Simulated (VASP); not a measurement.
Consider the following.

```
CELL_PARAMETERS angstrom
      0.00000     2.26717     2.26717
      2.26717     0.00000     2.26717
      2.26717     2.26717     0.00000
ATOMIC_POSITIONS crystal
  Hf 0.00000 0.00000 0.00000
  N  0.52205 0.52205 0.47795
```

Method: PBE GGA, VASP's PBE PAW potentials (set 64) (plane waves; VASP). Run with 600 eV cut-off, 14×14×14 Γ-centred mesh, first-order Methfessel-Paxton smearing of 0.10 eV, potentials Hf_pv N.

Question: Give the force on each atom (eV/Å).

Answer: 
```tsv
atom	Fx	Fy	Fz
Hf1	0.000	0.000	1.133
N2	0.000	0.000	-1.133
```

Question: Give the stress tensor in GPa (positive for a compressed cell).

Answer: 
```
0.14  0.00  0.00
0.00  0.14  0.00
0.00  0.00  3.53
```
The pressure is its mean diagonal, 1.27 GPa.

The compound is HfN in the rock salt structure. This cell was strained or had an atom moved on purpose. The electron count is odd and the run is not spin-polarised, which forces a metal.
